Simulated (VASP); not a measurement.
Computed with PBE GGA, VASP's PBE PAW potentials (set 64) (plane waves; VASP 6.6.1).

VASP input:

### INCAR
```
SYSTEM = Cu37 less a layer
PREC = Normal; ENCUT = 400; LREAL = Auto
LASPH = .TRUE.; ISYM = 0
EDIFF = 1E-5; NELM = 100; NELMIN = 4
ALGO = Fast; LMAXMIX = 4
ISMEAR = 1; SIGMA = 0.1
GGA = PE
IBRION = 2; NSW = 60; ISIF = 2
EDIFFG = -0.03
LWAVE = .FALSE.; LCHARG = .FALSE.
```

File KPOINTS:
```
Automatic mesh
0
Monkhorst
 2 2 1
0 0 0
```

**POSCAR**
```
Cu37 less a layer
1
    7.7035817055    -0.0000000000     0.0000000000
    3.8517908527     6.6714973592    -0.0000000000
    0.0000000000     0.0000000000    20.3733409520
Cu
28
Direct
  0.1111110000   0.1111110000   0.4485440000
  0.4444440000   0.1111110000   0.4485440000
  0.7777780000   0.1111110000   0.4485440000
  0.1111110000   0.4444440000   0.4485440000
  0.4444440000   0.4444440000   0.4485440000
  0.7777780000   0.4444440000   0.4485440000
  0.1111110000   0.7777780000   0.4485440000
  0.4444440000   0.7777780000   0.4485440000
  0.7777780000   0.7777780000   0.4485440000
 -0.1111110000   0.2222220000   0.5514560000
  0.2222220000   0.2222220000   0.5514560000
  0.5555560000   0.2222220000   0.5514560000
 -0.1111110000   0.5555560000   0.5514560000
  0.2222220000   0.5555560000   0.5514560000
  0.5555560000   0.5555560000   0.5514560000
 -0.1111110000   0.8888890000   0.5514560000
  0.2222220000   0.8888890000   0.5514560000
  0.5555560000   0.8888890000   0.5514560000
  0.0000000000   0.0000000000   0.6543670000
  0.3333330000   0.0000000000   0.6543670000
  0.6666670000   0.0000000000   0.6543670000
  0.0000000000   0.3333330000   0.6543670000
  0.3333330000   0.3333330000   0.6543670000
  0.6666670000   0.3333330000   0.6543670000
  0.0000000000   0.6666670000   0.6543670000
  0.3333330000   0.6666670000   0.6543670000
  0.6666670000   0.6666670000   0.6543670000
  0.4444440000   0.4444440000   0.7351860000
```

POTCAR, in this order: Cu (PBE.64 set). Program: vasp_std.

The run wrote:

File OUTCAR:
```
 ion  position               nearest neighbor table
   1  0.111  0.111  0.449-   4 2.57   7 2.57   6 2.57   8 2.57   2 2.57   3 2.57  17 2.57  11 2.57
                            10 2.57
   2  0.444  0.111  0.449-   5 2.57   8 2.57   4 2.57   1 2.57   9 2.57   3 2.57  18 2.57  11 2.57
                            12 2.57
   3  0.778  0.111  0.449-   6 2.57   9 2.57   7 2.57   1 2.57   5 2.57   2 2.57  16 2.57  10 2.57
                            12 2.57
   4  0.111  0.444  0.449-   1 2.57   2 2.57   5 2.57   6 2.57   9 2.57   7 2.57  11 2.57  13 2.57
                            14 2.57
   5  0.444  0.444  0.449-   2 2.57   4 2.57   7 2.57   3 2.57   8 2.57   6 2.57  12 2.57  14 2.57
                            15 2.57
   6  0.778  0.444  0.449-   3 2.57   1 2.57   4 2.57   9 2.57   8 2.57   5 2.57  10 2.57  15 2.57
                            13 2.57
   7  0.111  0.778  0.449-   1 2.57   3 2.57   8 2.57   9 2.57   5 2.57   4 2.57  14 2.57  17 2.57
                            16 2.57
   8  0.444  0.778  0.449-   2 2.57   1 2.57   7 2.57   5 2.57   6 2.57   9 2.57  15 2.57  17 2.57
                            18 2.57
   9  0.778  0.778  0.449-   3 2.57   7 2.57   4 2.57   2 2.57   6 2.57   8 2.57  13 2.57  16 2.57
                            18 2.57
  10  0.889  0.222  0.551-  19 2.57  22 2.57  24 2.57  16 2.57  17 2.57  12 2.57  11 2.57  15 2.57
                            13 2.57   6 2.57   3 2.57   1 2.57
  11  0.222  0.222  0.551-  20 2.57  23 2.57  22 2.57  17 2.57  10 2.57  13 2.57  18 2.57  14 2.57
                            12 2.57   4 2.57   1 2.57   2 2.57
  12  0.556  0.222  0.551-  21 2.57  24 2.57  23 2.57  18 2.57  16 2.57  10 2.57  15 2.57  14 2.57
                            11 2.57   5 2.57   3 2.57   2 2.57
  13  0.889  0.556  0.551-  25 2.57  27 2.57  22 2.57  16 2.57  18 2.57  15 2.57  14 2.57  11 2.57
                            10 2.57   9 2.57   4 2.57   6 2.57
  14  0.222  0.556  0.551-  26 2.57  25 2.57  23 2.57  17 2.57  16 2.57  13 2.57  11 2.57  12 2.57
                            15 2.57   7 2.57   5 2.57   4 2.57
  15  0.556  0.556  0.551-  27 2.57  24 2.57  26 2.57  18 2.57  13 2.57  10 2.57  17 2.57  12 2.57
                            14 2.57   8 2.57   6 2.57   5 2.57
  16  0.889  0.889  0.551-  25 2.57  19 2.57  21 2.57  13 2.57  10 2.57  14 2.57  12 2.57  18 2.57
                            17 2.57   3 2.57   9 2.57   7 2.57
  17  0.222  0.889  0.551-  26 2.57  20 2.57  19 2.57  14 2.57  11 2.57  10 2.57  16 2.57  15 2.57
                            18 2.57   1 2.57   7 2.57   8 2.57
  18  0.556  0.889  0.551-  27 2.57  21 2.57  20 2.57  15 2.57  12 2.57  13 2.57  16 2.57  11 2.57
                            17 2.57   2 2.57   9 2.57   8 2.57
  19  0.000  0.000  0.654-  10 2.57  16 2.57  17 2.57  22 2.57  25 2.57  24 2.57  26 2.57  20 2.57
                            21 2.57
  20  0.333  0.000  0.654-  11 2.57  17 2.57  18 2.57  23 2.57  26 2.57  22 2.57  19 2.57  27 2.57
...
```

### OSZICAR
```
...
RMM:  22    -0.947139539706E+02   -0.13642E-03   -0.33365E-05  1408   0.167E-02    0.422E-03
RMM:  23    -0.947139950702E+02   -0.41100E-04   -0.47811E-06  1269   0.118E-02    0.298E-03
RMM:  24    -0.947140864398E+02   -0.91370E-04   -0.36924E-06  1286   0.727E-03    0.199E-03
RMM:  25    -0.947141513158E+02   -0.64876E-04   -0.36014E-06  1284   0.629E-03    0.227E-03
RMM:  26    -0.947141601830E+02   -0.88672E-05   -0.80838E-07  1240   0.462E-03
   1 F= -.94714160E+02 E0= -.94702849E+02  d E =-.947142E+02
       N       E                     dE             d eps       ncg     rms          rms(c)
DAV:   1    -0.946058865763E+02    0.10826E+00   -0.16787E+02  2424   0.330E+01    0.998E-01
RMM:   2    -0.948635879072E+02   -0.25770E+00   -0.26999E+00  2219   0.894E+00    0.146E+00
RMM:   3    -0.949777880760E+02   -0.11420E+00   -0.14798E+00  2968   0.419E+00    0.578E-01
RMM:   4    -0.949816561946E+02   -0.38681E-02   -0.83468E-02  2579   0.878E-01    0.547E-01
RMM:   5    -0.949779760041E+02    0.36802E-02   -0.99044E-03  2240   0.481E-01    0.336E-01
RMM:   6    -0.949772442054E+02    0.73180E-03   -0.14692E-02  2365   0.512E-01    0.214E-01
RMM:   7    -0.949768369344E+02    0.40727E-03   -0.41665E-03  2222   0.357E-01    0.133E-01
RMM:   8    -0.949765183533E+02    0.31858E-03   -0.12390E-03  2452   0.157E-01    0.688E-02
RMM:   9    -0.949764123334E+02    0.10602E-03   -0.66050E-04  2494   0.892E-02    0.246E-02
RMM:  10    -0.949764386117E+02   -0.26278E-04   -0.36098E-04  2618   0.562E-02    0.231E-02
RMM:  11    -0.949764315848E+02    0.70269E-05   -0.38579E-05  1628   0.326E-02
   2 F= -.94976432E+02 E0= -.94964952E+02  d E =-.262271E+00
       N       E                     dE             d eps       ncg     rms          rms(c)
DAV:   1    -0.949763050561E+02    0.13356E-03   -0.70067E-01  2400   0.195E+00    0.569E-02
RMM:   2    -0.949770221349E+02   -0.71708E-03   -0.76768E-03  2217   0.501E-01    0.323E-02
RMM:   3    -0.949774160114E+02   -0.39388E-03   -0.40761E-03  3040   0.210E-01    0.383E-02
RMM:   4    -0.949774191197E+02   -0.31083E-05   -0.28205E-04  2442   0.554E-02    0.303E-02
RMM:   5    -0.949774177790E+02    0.13408E-05   -0.36136E-05  1466   0.214E-02
   3 F= -.94977418E+02 E0= -.94965936E+02  d E =-.263258E+00
       N       E                     dE             d eps       ncg     rms          rms(c)
DAV:   1    -0.949816132033E+02   -0.41941E-02   -0.30777E+00  2400   0.439E+00    0.118E-01
RMM:   2    -0.949850050049E+02   -0.33918E-02   -0.36037E-02  2230   0.109E+00    0.108E-01
RMM:   3    -0.949868846718E+02   -0.18797E-02   -0.20952E-02  3114   0.519E-01    0.928E-02
RMM:   4    -0.949868599656E+02    0.24706E-04   -0.81708E-04  2874   0.855E-02    0.817E-02
RMM:   5    -0.949868239286E+02    0.36037E-04   -0.81180E-05  1853   0.449E-02    0.715E-02
RMM:   6    -0.949867613000E+02    0.62629E-04   -0.43358E-04  3132   0.655E-02    0.288E-02
RMM:   7    -0.949867661783E+02   -0.48783E-05   -0.40756E-05  1680   0.344E-02
   4 F= -.94986766E+02 E0= -.94975432E+02  d E =-.934840E-02
       N       E                     dE             d eps       ncg     rms          rms(c)
DAV:   1    -0.949577873479E+02    0.28974E-01   -0.21361E+01  2360   0.116E+01    0.342E-01
RMM:   2    -0.949834143147E+02   -0.25627E-01   -0.27433E-01  2227   0.290E+00    0.401E-01
RMM:   3    -0.949970313435E+02   -0.13617E-01   -0.16526E-01  3105   0.150E+00    0.237E-01
RMM:   4    -0.949969785014E+02    0.52842E-04   -0.73755E-03  3019   0.263E-01    0.218E-01
RMM:   5    -0.949967485239E+02    0.22998E-03   -0.44677E-04  2340   0.949E-02    0.194E-01
RMM:   6    -0.949960993331E+02    0.64919E-03   -0.24772E-03  3134   0.159E-01    0.679E-02
RMM:   7    -0.949961584309E+02   -0.59098E-04   -0.37305E-04  2241   0.105E-01    0.706E-02
RMM:   8    -0.949961120790E+02    0.46352E-04   -0.86945E-05  2182   0.592E-02    0.451E-02
RMM:   9    -0.949960902882E+02    0.21791E-04   -0.76266E-05  2124   0.292E-02    0.102E-02
RMM:  10    -0.949960946848E+02   -0.43966E-05   -0.36625E-05  1563   0.222E-02
   5 F= -.94996095E+02 E0= -.94985131E+02  d E =-.186769E-01
       N       E                     dE             d eps       ncg     rms          rms(c)
DAV:   1    -0.949944447513E+02    0.16455E-02   -0.37738E+00  2376   0.483E+00    0.133E-01
RMM:   2    -0.949985202891E+02   -0.40755E-02   -0.43189E-02  2211   0.119E+00    0.139E-01
RMM:   3    -0.950006559553E+02   -0.21357E-02   -0.25353E-02  3120   0.581E-01    0.997E-02
RMM:   4    -0.950006308264E+02    0.25129E-04   -0.90621E-04  2748   0.915E-02    0.887E-02
RMM:   5    -0.950005857668E+02    0.45060E-04   -0.12941E-04  2190   0.600E-02    0.774E-02
RMM:   6    -0.950005086862E+02    0.77081E-04   -0.50147E-04  3136   0.699E-02    0.289E-02
RMM:   7    -0.950005043139E+02    0.43723E-05   -0.23055E-05  1289   0.236E-02
   6 F= -.95000504E+02 E0= -.94989820E+02  d E =-.440963E-02
       N       E                     dE             d eps       ncg     rms          rms(c)
DAV:   1    -0.949923476282E+02    0.81611E-02   -0.57261E+00  2352   0.595E+00    0.172E-01
RMM:   2    -0.949986968568E+02   -0.63492E-02   -0.67034E-02  2211   0.147E+00    0.186E-01
RMM:   3    -0.950019847397E+02   -0.32879E-02   -0.39821E-02  3111   0.736E-01    0.118E-01
RMM:   4    -0.950019688579E+02    0.15882E-04   -0.16441E-03  2987   0.120E-01    0.105E-01
RMM:   5    -0.950019025533E+02    0.66305E-04   -0.13587E-04  2219   0.580E-02    0.912E-02
RMM:   6    -0.950017928689E+02    0.10968E-03   -0.66704E-04  3134   0.811E-02    0.347E-02
RMM:   7    -0.950017922314E+02    0.63756E-06   -0.45876E-05  1761   0.360E-02
   7 F= -.95001792E+02 E0= -.94991423E+02  d E =-.569755E-02
       N       E                     dE             d eps       ncg     rms          rms(c)
DAV:   1    -0.950015556239E+02    0.23725E-03   -0.23782E-01  2352   0.121E+00    0.337E-02
RMM:   2    -0.950017927711E+02   -0.23715E-03   -0.26356E-03  2208   0.300E-01    0.372E-02
RMM:   3    -0.950019131163E+02   -0.12035E-03   -0.14685E-03  3096   0.142E-01    0.319E-02
RMM:   4    -0.950019116809E+02    0.14355E-05   -0.53083E-05  1969   0.229E-02
   8 F= -.95001912E+02 E0= -.94991480E+02  d E =-.581700E-02
       N       E                     dE             d eps       ncg     rms          rms(c)
DAV:   1    -0.950018250385E+02    0.88078E-04   -0.29816E-02  2352   0.429E-01    0.330E-02
RMM:   2    -0.950018556766E+02   -0.30638E-04   -0.35982E-04  2224   0.103E-01    0.178E-02
RMM:   3    -0.950018837680E+02   -0.28091E-04   -0.28613E-04  2846   0.602E-02    0.185E-02
RMM:   4    -0.950018796078E+02    0.41602E-05   -0.26516E-05  1358   0.262E-02
   9 F= -.95001880E+02 E0= -.94991470E+02  d E =-.578492E-02
       N       E                     dE             d eps       ncg     rms          rms(c)
DAV:   1    -0.950018780533E+02    0.57147E-05   -0.92284E-03  2352   0.240E-01    0.929E-03
RMM:   2    -0.950018883122E+02   -0.10259E-04   -0.10974E-04  2152   0.595E-02    0.986E-03
RMM:   3    -0.950018923989E+02   -0.40867E-05   -0.56040E-05  1742   0.312E-02    0.348E-03
RMM:   4    -0.950018935486E+02   -0.11497E-05   -0.86317E-06  1188   0.155E-02
  10 F= -.95001894E+02 E0= -.94991472E+02  d E =-.579886E-02
       N       E                     dE             d eps       ncg     rms          rms(c)
DAV:   1    -0.950017982250E+02    0.94174E-04   -0.37172E-01  2376   0.151E+00    0.425E-02
RMM:   2    -0.950021910695E+02   -0.39284E-03   -0.42619E-03  2214   0.380E-01    0.376E-02
RMM:   3    -0.950023911928E+02   -0.20012E-03   -0.23120E-03  3019   0.176E-01    0.302E-02
RMM:   4    -0.950023957598E+02   -0.45670E-05   -0.16054E-04  2236   0.374E-02    0.264E-02
RMM:   5    -0.950023926266E+02    0.31333E-05   -0.15999E-05  1261   0.205E-02
  11 F= -.95002393E+02 E0= -.94992011E+02  d E =-.499078E-03
```

File OUTCAR:
```
------------------------ aborting loop because EDIFF is reached ----------------------------------------
  FORCE on cell =-STRESS in cart. coord.  units (eV):
  Direction    XX          YY          ZZ          XY          YZ          ZX
  --------------------------------------------------------------------------------------
  Total      -10.7196767    -10.7205752     -1.4098600      0.0008197      0.0037854      0.0066004
  in kB      -16.4026495    -16.4040244     -2.1572889      0.0012542      0.0057922      0.0100996
  external PRESSURE =     -11.6546543 kB  Pullay stress =       0.0000000 kB
  volume of cell :     1047.08
      direct lattice vectors                 reciprocal lattice vectors
     7.703581706  0.000000000  0.000000000     0.129809748 -0.074945694  0.000000000
     3.851790853  6.671497359  0.000000000     0.000000000  0.149891388  0.000000000
     0.000000000  0.000000000 20.373340952     0.000000000  0.000000000  0.049083751
 POSITION                                       TOTAL-FORCE (eV/Angst)
 -----------------------------------------------------------------------------------
      1.28415      0.74140      9.16856        -0.000537     -0.000309      0.000263
      3.84693      0.73528      9.14243         0.001004      0.002224     -0.000325
      6.42327      0.73577      9.14243        -0.002215      0.002620     -0.000540
      2.56023      2.96390      9.14243         0.002427     -0.000243     -0.000326
      5.13567      2.96508      9.10075        -0.000171     -0.000099     -0.018006
      7.71112      2.96520      9.14248        -0.003299      0.000139     -0.000254
      3.84883      5.19483      9.14243         0.001161     -0.003230     -0.000542
      6.42350      5.19543      9.14248        -0.001528     -0.002928     -0.000255
      8.98698      5.18863      9.18153        -0.000282     -0.000163     -0.001736
      7.69669      1.48745     11.22679         0.001646     -0.000990     -0.000798
      2.57623      1.48738     11.22693        -0.000741     -0.000427     -0.001413
      5.13547      1.48226     11.19991         0.000505      0.001408      0.000344
      8.98748      3.70710     11.25130        -0.000100     -0.002014     -0.003253
      3.85141      3.70632     11.19991         0.001472     -0.000266      0.000343
      6.42031      3.70677     11.20047        -0.001250     -0.000721     -0.001023
     10.27006      5.92942     11.25110         0.002122      0.001225     -0.003636
      5.13651      5.92180     11.22678        -0.000035      0.001921     -0.000799
      7.70418      5.92983     11.25130        -0.001794      0.000919     -0.003252
      0.00062      0.00036     13.30022        -0.000294     -0.000170      0.006606
      2.56918      0.00029     13.30129         0.000107     -0.000088      0.006013
      5.13516      0.00362     13.33888         0.000634     -0.002091     -0.000296
      1.28484      2.22483     13.30129        -0.000022      0.000138      0.006013
      3.83125      2.21198     13.30062        -0.010191     -0.005884      0.003219
      6.44032      2.21062     13.30068         0.010994     -0.005552      0.003187
      2.57071      4.44536     13.33888        -0.001492      0.001595     -0.000295
      5.13461      4.47218     13.30067         0.000689      0.012300      0.003182
      7.69922      4.44515     13.33879         0.001653      0.000955      0.000521
      5.13525      2.96485     15.16172        -0.000463     -0.000270      0.007061
 -----------------------------------------------------------------------------------
    total drift:                               -0.002303     -0.001323      0.070318
  FREE ENERGIE OF THE ION-ELECTRON SYSTEM (eV)
  ---------------------------------------------------
  free  energy   TOTEN  =       -95.0023926266 eV

  energy  without entropy=      -94.9712471928  energy(sigma->0) =      -94.99201082

 reached required accuracy - stopping structural energy minimisation
```
(Selected blocks of OUTCAR.)

File CONTCAR:
```
Cu37 less a layer
   1.00000000000000
     7.7035817055000004    0.0000000000000000    0.0000000000000000
     3.8517908527000002    6.6714973592000000    0.0000000000000000
     0.0000000000000000    0.0000000000000000   20.3733409519999995
  Cu
    28
Direct
     0.1111300995387904    0.1111299537421588    0.4500272136011132
     0.4442631040249813    0.1102115318537711    0.4487447942569779
     0.7786605669870392    0.1102857983173902    0.4487445603004875
     0.1102116813610640    0.4442629339891808    0.4487447893131664
     0.4444397309564304    0.4444395361694953    0.4466991887280189
     0.7787502514155661    0.4444577669435112    0.4487471030396428
     0.1102859340628246    0.7786604593597495    0.4487445603011215
     0.4444579120472379    0.7787501055562636    0.4487470978311126
     0.7777317505781806    0.7777315867769271    0.4506638761383099
     0.8876269683559966    0.2229556752237165    0.5510527482445363
     0.2229462748852586    0.2229461322414817    0.5510600568113722
     0.5555448774779006    0.2221784327410390    0.5497336144389939
     0.8888303851096546    0.5556629897090291    0.5522558827410640
     0.2221785746471842    0.5555447016322974    0.5497335784578303
     0.5556129888337049    0.5556127913706461    0.5497608906156993
     0.8887690675006286    0.8887688852189913    0.5522459995654518
     0.2229557865341396    0.8876268951960502    0.5510527039191372
     0.5556631621068986    0.8888302256035425    0.5522558716950838
     0.0000533440849289    0.0000533875054707    0.6528247174663963
     0.3334826484066011    0.0000433031782607    0.6528771594685076
     0.6663220384890616    0.0005425364759946    0.6547224271153784
     0.0000433600308203    0.3334824892765788    0.6528771759736913
     0.3315561778151783    0.3315560345595905    0.6528444277092448
     0.6703407436230759    0.3313521568302320    0.6528472252859397
     0.0005427433574629    0.6663218390104391    0.6547224584798629
     0.3313520087006183    0.6703411782645032    0.6528469820370831
     0.6662895312891094    0.6662893652002787    0.6547177195401952
     0.4444022877796603    0.4444053080534078    0.7441941769245853
```

The cell holds a wide vacuum, so values per volume refer to the whole cell.

The cell is a thin slab with vacuum, built from Cu (fcc): three close-packed layers with a Cu adatom in an fcc hollow site, an endpoint of its hop between hollow sites.
